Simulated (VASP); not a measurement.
# PbAu3 (P1) in VASP: single point with PBE

Aim: the single point of PbAu3 with PBE.

Program: VASP 6.6.1. These are calculated values, not measurements. Logs are shortened: lines on timing, memory, paths and dates and some standing lists are left out, and cuts for length are marked.

## Step 1: The cell of the first run

The typed cell holds 4 atoms: a = 4.398 Å, b = 4.185 Å, c = 4.329 Å, α = 92.02°, β = 88.07°, γ = 92.64°.

## Step 2: Single point, PBE

Contents of INCAR:

```
  ALGO = Normal
  EDIFF = 1E-6
  ENCUT = 500
  GGA = PE
  GGA_COMPAT = F
  ISIF = 2
  ISMEAR = -1
  LASPH = T
  LCHARG = F
  LREAL = F
  LWAVE = F
  NBANDS = 32
  NELM = 120
  PREC = Accurate
  SIGMA = 0.15
```

Contents of KPOINTS:

```
Automatic mesh
0
Gamma
  2 2 2
  0.5 0.5 0.5
```

Contents of POSCAR:

```
PbAu3
1.0
    4.3960120000     -0.0981640000      0.0726740000
   -0.0981640000      4.1831000000     -0.0740140000
    0.0726740000     -0.0740140000      4.3274920000
Pb Au
1 3
Direct
    0.1611430000      0.5643740000      0.2441400000
    0.1667270000      1.0352320000      0.7824070000
    0.6456410000      0.5600900000      0.7833900000
    0.6209240000      1.0447100000      0.2828270000
```

Potentials or basis: VASP PAW PBE potentials, release 64 (Pb_d, Au).

Run with:

```console
> cat potpaw_PBE.64/Pb_d/POTCAR potpaw_PBE.64/Au/POTCAR > POTCAR
> mpirun -np 1 vasp_std > vasp.out
```

OUTCAR:

```text
EDIFF = 1E-6
   ENCUT = 500
   GGA = PE
   ISIF = 2
   ISMEAR = -1
   LASPH = T
   LREAL = F
   NELM = 120
   PREC = Accurate

 ion  position               nearest neighbor table
   1  0.161  0.564  0.244-   4 2.79   2 2.85   3 2.87   2 2.93   2 3.00   4 3.05   3 3.07   4 3.15
                             4 3.18   3 3.20   3 3.21   2 3.27
   2  0.167  0.035  0.782-   1 2.85   4 2.89   1 2.93   3 2.96   3 2.96   3 2.97   4 2.99   1 3.00
                             4 3.18   3 3.25   1 3.27   4 3.29
   3  0.646  0.560  0.783-   1 2.87   4 2.91   2 2.96   2 2.96   2 2.97   4 3.00   4 3.03   1 3.07
                             4 3.10   1 3.20   1 3.21   2 3.25
   4  0.621  0.045  0.283-   1 2.79   2 2.89   3 2.91   2 2.99   3 3.00   3 3.03   1 3.05   3 3.10
                             1 3.15   1 3.18   2 3.18   2 3.29

  LATTYP: Found a triclinic cell.
 ALAT       =     4.1849061941
 B/A-ratio  =     1.4132125697
 C/A-ratio  =     1.0508499349
 COS(alpha) =     0.0079319969
 COS(beta)  =     0.0460518896
 COS(gamma) =     0.6818689882

  Lattice vectors:

 A1 = (   0.0981640000,  -4.1831000000,   0.0740140000)
 A2 = (   0.0254900000,  -4.1090860000,  -4.2534780000)
 A3 = (   4.3960120000,  -0.0981640000,   0.0726740000)

Analysis of symmetry for initial positions (statically):
=====================================================================
 Subroutine PRICEL returns:
 Original cell was already a primitive cell.

 Routine SETGRP: Setting up the symmetry group for a
 triclinic supercell.

 Subroutine GETGRP returns: Found  1 space group operations
 (whereof  1 operations were pure point group operations)
 out of a pool of  2 trial point group operations.

The static configuration has the point symmetry C_1 .

Analysis of symmetry for dynamics (positions and initial velocities):
=====================================================================
 Subroutine PRICEL returns:
 Original cell was already a primitive cell.

 Routine SETGRP: Setting up the symmetry group for a
 triclinic supercell.

 Subroutine GETGRP returns: Found  1 space group operations
 (whereof  1 operations were pure point group operations)
 out of a pool of  2 trial point group operations.

The dynamic configuration has the point symmetry C_1 .

 Subroutine INISYM returns: Found  1 space group operations
 (whereof  1 operations are pure point group operations),
 and found     1 'primitive' translations

----------------------------------------------------------------------------------------

                                     Primitive cell

  volume of cell :      79.4912

  direct lattice vectors                    reciprocal lattice vectors
     4.396012000 -0.098164000  0.072674000     0.227658441  0.005276367 -0.003732953
    -0.098164000  4.183100000 -0.074014000     0.005276367  0.239251812  0.004003365
     0.072674000 -0.074014000  4.327492000    -0.003732953  0.004003365  0.231211888

  length of vectors
     4.397708402  4.184906194  4.328734988     0.227750172  0.239343470  0.231276672

  position of ions in fractional coordinates (direct lattice)
     0.161143000  0.564374000  0.244140000
     0.166727000  0.035232000  0.782407000
     0.645641000  0.560090000  0.783390000
     0.620924000  0.044710000  0.282827000

  ion indices of the primitive-cell ions
   primitive index   ion index
                 1           1
                 2           2
                 3           3
                 4           4

----------------------------------------------------------------------------------------

 KPOINTS: Automatic mesh

Automatic generation of k-mesh.
 Grid dimensions read from file:
 generate k-points for:    2    2    2

 Generating k-lattice:

  Cartesian coordinates                     Fractional coordinates (reciprocal lattice)
     0.113829220  0.002638184 -0.001866477     0.500000000 -0.000000000  0.000000000
     0.002638184  0.119625906  0.002001682     0.000000000  0.500000000 -0.000000000
    -0.001866477  0.002001682  0.115605944     0.000000000  0.000000000  0.500000000

  Length of vectors
     0.113875086  0.119671735  0.115638336

  Shift w.r.t. Gamma in fractional coordinates (k-lattice)
     0.500000000  0.500000000  0.500000000

 Subroutine IBZKPT returns following result:
 ===========================================

 Found      4 irreducible k-points:

 Following reciprocal coordinates:
            Coordinates               Weight
  0.250000  0.250000  0.250000      2.000000
 -0.250000  0.250000  0.250000      2.000000
  0.250000 -0.250000  0.250000      2.000000
 -0.250000 -0.250000  0.250000      2.000000
   k-points           NKPTS =      4   k-points in BZ     NKDIM =      4   number of bands    NBANDS=     32
   number of dos      NEDOS =    301   number of ions     NIONS =      4
   total plane-waves  NPLWV =  32768
   dimension x,y,z NGX =    32 NGY =   32 NGZ =   32
   dimension x,y,z NGXF=    64 NGYF=   64 NGZF=   64
   ions per type =               1   3
   NGX,Y,Z   is equivalent  to a cutoff of  12.10, 12.71, 12.29 a.u.
   NGXF,Y,Z  is equivalent  to a cutoff of  24.19, 25.42, 24.58 a.u.
 SYSTEM =  unknown system
   PREC   = accura    normal or accurate (medium, high low for compatibility)
   ISTART =      0    job   : 0-new  1-cont  2-samecut
   ICHARG =      2    charge: 1-file 2-atom 10-const
   ISPIN  =      1    spin polarized calculation?
   LNONCOLLINEAR =      F non collinear calculations
   LSORBIT =      F    spin-orbit coupling
   LASPH  =      T    aspherical Exc in radial PAW
   ENCUT  =  500.0 eV  36.75 Ry    6.06 a.u.   8.02  7.63  7.89*2*pi/ulx,y,z
   NELM   =    120;   NELMIN=  2; NELMDL= -5     # of ELM steps
   EDIFF  = 0.1E-05   stopping-criterion for ELM
   LREAL  =      F    real-space projection
   EDIFFG = 0.1E-04   stopping-criterion for IOM
   NSW    =      0    number of steps for IOM
   IBRION =     -1    ionic relax: 0-MD 1-quasi-New 2-CG
   NFREE  =      0    steps in history (QN), initial steepest desc. (CG)
   ISIF   =      2    stress and relaxation
   ISYM   =      2    0-nonsym 1-usesym 2-fastsym
   POTIM  = 0.5000    time-step for ionic-motion
   TEBEG  =    0.0;   TEEND  =   0.0 temperature during run
   PSTRESS=    0.0 pullay stress
   NELECT =      47.0000    total number of electrons
   NUPDOWN=      -1.0000    fix difference up-down
   EMIN   =  10.00;   EMAX   =-10.00  energy-range for DOS
   EFERMI =   0.00;   METHOD = LEGACY
   ISMEAR =    -1;   SIGMA  =   0.15  broadening in eV -4-tet -1-fermi 0-gaus
   EFERMI_NEDOS =   21; number of points for ismear=-14 and -15
   IALGO  =     38    algorithm
   IMIX   =      4    mixing-type and parameters
     AMIX     =   0.40;   BMIX     =  1.00
     AMIX_MAG =   1.60;   BMIX_MAG =  1.00
  volume/ion in A,a.u.               =      19.87       134.11
  Fermi-wavevector in a.u.,A,eV,Ry     =   1.374045  2.596569 25.687801  1.888000
  Thomas-Fermi vector in A             =   2.499507
   LORBIT       =      0    0 simple, 1 ext, 2 COOP (PROOUT), +10 PAW based schemes
   GGA     = PE    functional components
   LHFCALC =     F    Hartree Fock is set to
   AEXX    =    0.0000 exact exchange contribution
   IVDW    =     0    specifies the selected vdW correction
   LEPSILON=     F    determine dielectric tensor
   LRPA    =     F    only Hartree local field effects (RPA)
 non-spin polarized calculation
  energy-cutoff  :      500.00
  volume of cell :       79.49
 maximum number of plane-waves:      2023
   NGX = 17   NGY = 15   NGZ = 15

 number of electron      46.9999998 magnetization

 Free energy of the ion-electron system (eV)
  ---------------------------------------------------
  ext. energy  EPLUGINS =         0.00000000
  ---------------------------------------------------
  free energy    TOTEN  =       -12.52489315 eV

  energy without entropy =      -12.22873991  energy(sigma->0) =      -12.37681653

 E-fermi :   8.3199     XC(G=0): -11.9384

 val. band max:        8.2928250945   @ k =  -0.2500  -0.2500   0.2500
 cond. band min:      10.9892723126   @ k =   0.2500  -0.2500   0.2500
 fundamental gap:      2.6964472181
 Fermi energy:         8.3199063313

 k-point     1 :       0.2500    0.2500    0.2500
  band No.  band energies     occupation
      1      -7.8497      2.00000
      2      -7.8429      2.00000
      3      -7.8375      2.00000
      4      -7.8110      2.00000
      5      -7.8008      2.00000
      6      -0.9769      2.00000
      7       2.2465      2.00000
      8       3.3307      2.00000
      9       3.4000      2.00000
     10       3.4824      2.00000
     11       3.8168      2.00000
     12       3.9218      2.00000
     13       4.1853      2.00000
     14       4.4133      2.00000
     15       4.4767      2.00000
     16       5.0477      2.00000
     17       5.2648      2.00000
     18       5.3315      2.00000
     19       5.4416      2.00000
     20       5.4948      2.00000
     21       6.2767      2.00000
     22       6.4257      1.99999
     23       7.9794      1.81268
     24       8.1651      1.47466
     25      11.0089      0.00000
     26      11.8651      0.00000
     27      12.2664      0.00000
     28      15.3421      0.00000
     29      16.7238      0.00000
     30      17.2710      0.00000
     31      17.6151      0.00000
     32      18.8489      0.00000

 k-point     2 :      -0.2500    0.2500    0.2500
  band No.  band energies     occupation
      1      -7.8640      2.00000
      2      -7.8446      2.00000
      3      -7.8284      2.00000
      4      -7.8125      2.00000
      5      -7.7985      2.00000
      6      -1.0087      2.00000
      7       2.2372      2.00000
      8       3.2800      2.00000
      9       3.4073      2.00000
     10       3.4745      2.00000
     11       3.8037      2.00000
     12       3.9153      2.00000
     13       4.1752      2.00000
     14       4.4290      2.00000
     15       4.5887      2.00000
     16       5.0465      2.00000
     17       5.1784      2.00000
     18       5.3758      2.00000
     19       5.4685      2.00000
     20       5.5238      2.00000
     21       6.3787      2.00000
     22       6.4498      1.99999
     23       7.9404      1.85246
     24       8.2622      1.19001
     25      11.1228      0.00000
     26      11.7138      0.00000
     27      12.2102      0.00000
     28      15.3053      0.00000
     29      16.5488      0.00000
     30      17.0994      0.00000
     31      17.4926      0.00000
     32      18.6357      0.00000

 k-point     3 :       0.2500   -0.2500    0.2500
  band No.  band energies     occupation
      1      -7.8672      2.00000
      2      -7.8607      2.00000
      3      -7.8361      2.00000
      4      -7.8065      2.00000
      5      -7.7977      2.00000
      6      -1.1498      2.00000
      7       2.1496      2.00000
      8       3.2238      2.00000
      9       3.3481      2.00000
     10       3.4268      2.00000
     11       3.8551      2.00000
     12       3.9813      2.00000
     13       4.1329      2.00000
     14       4.5629      2.00000
     15       4.6355      2.00000
     16       5.2098      2.00000
     17       5.3131      2.00000
     18       5.3759      2.00000
     19       5.5494      2.00000
     20       5.6313      2.00000
     21       6.5567      1.99998
     22       6.6726      1.99997
     23       8.1210      1.58036
     24       8.2819      1.12588
     25      10.9893      0.00000
     26      11.5931      0.00000
     27      11.7211      0.00000
     28      14.7328      0.00000
     29      16.0392      0.00000
     30      16.5066      0.00000
     31      17.0457      0.00000
     32      19.0321      0.00000

 k-point     4 :      -0.2500   -0.2500    0.2500
  band No.  band energies     occupation
      1      -7.8575      2.00000
      2      -7.8448      2.00000
      3      -7.8260      2.00000
      4      -7.8089      2.00000
      5      -7.8054      2.00000
      6      -0.9866      2.00000
      7       2.2164      2.00000
      8       3.2583      2.00000
      9       3.4325      2.00000
     10       3.5127      2.00000
     11       3.7928      2.00000
     12       3.9246      2.00000
     13       4.1262      2.00000
     14       4.3770      2.00000
     15       4.5341      2.00000
     16       5.0941      2.00000
     17       5.1960      2.00000
     18       5.3661      2.00000
     19       5.4195      2.00000
     20       5.5500      2.00000
     21       6.3364      2.00000
     22       6.4548      1.99999
     23       7.9150      1.87400
     24       8.2928      1.09003
     25      11.2396      0.00000
     26      11.7354      0.00000
     27      12.1701      0.00000
     28      15.5214      0.00000
     29      16.4811      0.00000
     30      17.1141      0.00000
     31      17.6698      0.00000
     32      18.6974      0.00000

------------------------ aborting loop because EDIFF is reached ----------------------------------------

  FORCE on cell =-STRESS in cart. coord.  units (eV):
  Direction    XX          YY          ZZ          XY          YZ          ZX
  --------------------------------------------------------------------------------------
  -------------------------------------------------------------------------------------
  Total        4.9500573      5.0050265      4.8884233      0.5978859     -0.0334321     -0.4546248
  in kB       99.7703496    100.8782747     98.5280914     12.0506250     -0.6738362     -9.1631413
  external PRESSURE =      99.7255719 kB  Pullay stress =       0.0000000 kB

 VOLUME and BASIS-vectors are now :
 -----------------------------------------------------------------------------
  energy-cutoff  :      500.00
  volume of cell :       79.49
      direct lattice vectors                 reciprocal lattice vectors
     4.396012000 -0.098164000  0.072674000     0.227658441  0.005276367 -0.003732953
    -0.098164000  4.183100000 -0.074014000     0.005276367  0.239251812  0.004003365
     0.072674000 -0.074014000  4.327492000    -0.003732953  0.004003365  0.231211888

 POSITION                                       TOTAL-FORCE (eV/Angst)
 -----------------------------------------------------------------------------------
      0.67073      2.32694      1.02645        -0.968471     -0.725527      0.810646
      0.78634      0.07310      3.39537        -0.256439      0.323548     -0.415839
      2.84020      2.22155      3.39558         0.567746     -0.192691     -0.508447
      2.74575      0.10514      1.26575         0.657164      0.594669      0.113640
 -----------------------------------------------------------------------------------
    total drift:                                0.000234     -0.000031      0.000182

  FREE ENERGIE OF THE ION-ELECTRON SYSTEM (eV)
  ---------------------------------------------------
  free  energy   TOTEN  =       -12.5248931534 eV

  energy  without entropy=      -12.2287399064  energy(sigma->0) =      -12.37681653
```

It took 19 s on 1 thread of Intel Xeon 8259CL, shared host; peak memory 0.18 GiB.

What came out:

| Property | Result |
| --- | --- |
| Free energy | -12.5249 eV |
| Pressure | 10.0 GPa |
| Largest force | 1.457 eV/Å |
| Band gap on the k mesh | zero (an odd number of electrons rules out a gap without spin polarisation) |

Forces in eV/Å, atoms in the order of the input:
```
Pb  -0.968 -0.726  0.811
Au  -0.256  0.324 -0.416
Au   0.568 -0.193 -0.508
Au   0.657  0.595  0.114
```

Levels at points of the mesh, in eV from the Fermi level:
| k point | band 22 | band 23 | band 24 | band 25 | band 26 | band 27 |
| --- | --- | --- | --- | --- | --- | --- |
| (0.25, 0.25, 0.25) | -1.89 | -0.34 | -0.15 | 2.69 | 3.55 | 3.95 |

Caveat: the k points lie up to 0.75 Å⁻¹ apart, too coarse for converged energies and pressures of a metal; spin-orbit coupling is left out, which moves the levels of the heavy elements; forces of over 1 eV/Å act on the atoms, so gaps and moduli don't describe the material at rest.

The gap in the log of VASP goes by the Fermi energy; the results here count the filled bands.